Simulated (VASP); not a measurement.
```
CELL_PARAMETERS angstrom
      1.47568    -2.55596     0.00000
      1.47568     2.55596     0.00000
      0.00000     0.00000     5.44960
ATOMIC_POSITIONS crystal
  Cd 0.33333 0.66667 0.25000
  Cd 0.66667 0.33333 0.75000
```

Computed with vdW-DF-cx, VASP's PBE PAW potentials (set 64) (plane waves; VASP). Numerical set-up: 520 eV cut-off, 14×14×7 Γ-centred mesh, first-order Methfessel-Paxton smearing of 0.10 eV, potentials Cd.

Problem. The ions and cell shape at fixed volume are relaxed. What does this cell relax into?

Solution. 
```
CELL_PARAMETERS angstrom
      1.50396    -2.60494     0.00000
      1.50396     2.60494     0.00000
      0.00000     0.00000     5.24659
ATOMIC_POSITIONS crystal
  Cd 0.33333 0.66667 0.25000
  Cd 0.66667 0.33333 0.75000
```
Space group P6_3/mmc (194), at a tolerance of 0.03 Å.

Problem. How much energy does the relaxation gain?

Solution. The energy (σ→0) changes by -5.0 meV/atom, in 7 ionic steps.

| step | E(σ→0) (eV) | max force (eV/Å) | pressure (GPa) | volume (Å³) |
|---|---|---|---|---|
| 1 | 4.6411 | 0.000 | 2.12 | 41.11 |
| 2 | 4.6375 | 0.000 | 1.87 | 41.11 |
| 3 | 4.6346 | 0.000 | 1.59 | 41.11 |
| 4 | 4.6329 | 0.000 | 1.46 | 41.11 |
| 5 | 4.6312 | 0.000 | 1.50 | 41.11 |
| 6 | 4.6319 | 0.000 | 1.45 | 41.11 |
| 7 | 4.6311 | 0.000 | 1.47 | 41.11 |

The crystal is elemental Cd in the hcp structure. This cell is one point of a volume scan, at 0.97 of the reference volume. Symmetry was kept, so distortions that lower it aren't found.
